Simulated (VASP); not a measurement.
A convergence study with VASP on SnTe (rock salt): a few settings are varied, all else stays as given below, so the limit is that of these other settings. The cell's lengths are 1 % over those of the tabulated start and one atom is moved, so it is off equilibrium.

```xyz
2
Lattice="0.0000 3.1916 3.1916 3.1916 0.0000 3.1916 3.1916 3.1916 0.0000" Properties=species:S:1:pos:R:3 pbc="T T T"
Sn     0.0000     0.0000     0.0000
Te     3.2522     3.1916     3.1916
```

Level of theory: PBE GGA, VASP's PBE PAW potentials (set 64) (plane waves; VASP). The last row used: LREAL = Auto, 600 eV cut-off, 6×6×6 Γ-centred mesh, Gaussian smearing of 0.050 eV, potentials Sn_d Te.

| setting | E (eV/atom) | pressure (GPa) | largest force (eV/Å) | plane waves |
|---|---|---|---|---|
| ENCUT = 300, LREAL = .FALSE., PREC = Normal | -3.7820 | ___ | 0.046 | 778 |
| ENCUT = 400, LREAL = .FALSE., PREC = Normal | -3.7826 | 0.53 | 0.046 | 1243 |
| ENCUT = 500, LREAL = .FALSE., PREC = Normal | -3.7825 | 0.55 | 0.046 | 1676 |
| ENCUT = 600, LREAL = .FALSE., PREC = Normal | -3.7826 | 0.56 | 0.046 | 2200 |
| ENCUT = 500, LREAL = .FALSE., PREC = Accurate | -3.7825 | 0.55 | 0.046 | 1676 |
| ENCUT = 600, LREAL = .FALSE., PREC = Accurate | -3.7825 | 0.56 | 0.046 | 2200 |
| ENCUT = 300, LREAL = Auto, PREC = Normal | -3.7820 | 0.41 | 0.042 | 778 |
| ENCUT = 400, LREAL = Auto, PREC = Normal | -3.7830 | 0.60 | 0.047 | 1243 |
| ENCUT = 500, LREAL = Auto, PREC = Normal | -3.7849 | 0.53 | 0.066 | 1676 |
| ENCUT = 600, LREAL = Auto, PREC = Normal | -3.7840 | 0.48 | 0.045 | 2200 |
| ENCUT = 300, LREAL = Auto, PREC = Accurate | -3.7827 | 0.36 | 0.046 | 778 |
| ENCUT = 400, LREAL = Auto, PREC = Accurate | -3.7827 | 0.53 | 0.049 | 1243 |
| ENCUT = 500, LREAL = Auto, PREC = Accurate | -3.7834 | 0.56 | 0.043 | 1676 |
| ENCUT = 600, LREAL = Auto, PREC = Accurate | -3.7841 | 0.61 | 0.037 | 2200 |

With LREAL = Auto the projectors are applied in real space, which is approximate: the scatter in those rows is numerical error, and the rows with LREAL = .FALSE. are the ones to judge the cut-off by.

Problem. Fill in the missing entry.

Solution. 
- ENCUT = 300, LREAL = .FALSE., PREC = Normal, pressure (GPa): 0.37

Left out are rungs that failed or repeat a setting and relaxations that didn't move; long series are thinned to 24 rows.

The compound is SnTe in the rock salt structure, which distorts at low temperature. The cell was not relaxed at this level, it is distorted from the ideal structure.
